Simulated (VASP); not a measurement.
InSb in VASP 6.6.1, single-point calculation

INCAR

```
ENCUT = 520
GGA = PE
LREAL = .FALSE.
EDIFF = 1E-7
LWAVE = .FALSE.
ISIF = 2
SIGMA = 0.02
NELM = 6
NSW = 0
LCHARG = .FALSE.
PREC = Accurate
LASPH = .TRUE.
NBANDS = 16
IBRION = -1
ISMEAR = -1
```

KPOINTS

```
KPOINTS created by Atomic Simulation Environment
0
Gamma
6 6 6
0 0 0
```

POSCAR

```
In Sb
 1.0000000000000000
     0.0000000000000000    3.3123081477000000    3.2433612246000001
     3.3123081477000000    0.0000000000000000    3.2433612246000001
     3.3123081477000000    3.3123081477000000    0.0000000000000000
 In  Sb
   1   1
Cartesian
  0.0000000000000000  0.0000000000000000  0.0000000000000000
  1.6561540738500000  1.6561540738500000  1.6216806123000000
```

The recommended PBE PAW datasets give the neutral cell 18 valence electrons.

Command

```
mpirun -np 1 vasp_std
```

OSZICAR

```
N       E                     dE             d eps       ncg     rms          rms(c)
DAV:   1     0.112922697395E+03    0.11292E+03   -0.80333E+03   960   0.111E+03
DAV:   2     0.470021180471E+00   -0.11245E+03   -0.10873E+03  1056   0.276E+02
DAV:   3    -0.681681904083E+01   -0.72868E+01   -0.72574E+01  1248   0.734E+01
DAV:   4    -0.701656718074E+01   -0.19975E+00   -0.19969E+00  1176   0.140E+01
DAV:   5    -0.702884027917E+01   -0.12273E-01   -0.12273E-01  1520   0.288E+00    0.388E+00
DAV:   6    -0.693433340658E+01    0.94507E-01   -0.15292E-01  1360   0.576E+00
   1 F= -.69343334E+01 E0= -.69342604E+01  d E =-.146056E-03
```

Standard output (part)

```
POSCAR found type information on POSCAR InSb
 POSCAR found :  2 types and       2 ions
 LDA part: xc-table for (Slater+PW92), standard interpolation
 POSCAR, INCAR and KPOINTS ok, starting setup
 WAVECAR not read
 entering main loop
|     The electronic self-consistency was not achieved in the given           |
|     number of steps (NELM). The forces and other quantities evaluated       |
|     might not be reliable so examine the results carefully. If you find     |
|     spurious results, we suggest increasing NELM, if you were close to      |
|     convergence or switching to a different ALGO or adjusting the           |
|     density mixing parameters otherwise.                                    |
```

It didn't converge.

Question: Find the fault in these files.

Answer: Too few electronic steps. It didn't converge.

Run time: the VASP run behind this (2 atoms in its input) lasted 16 s of wall time on one MPI rank of Intel Xeon Platinum 8488C. The host was shared, so the time is rough.
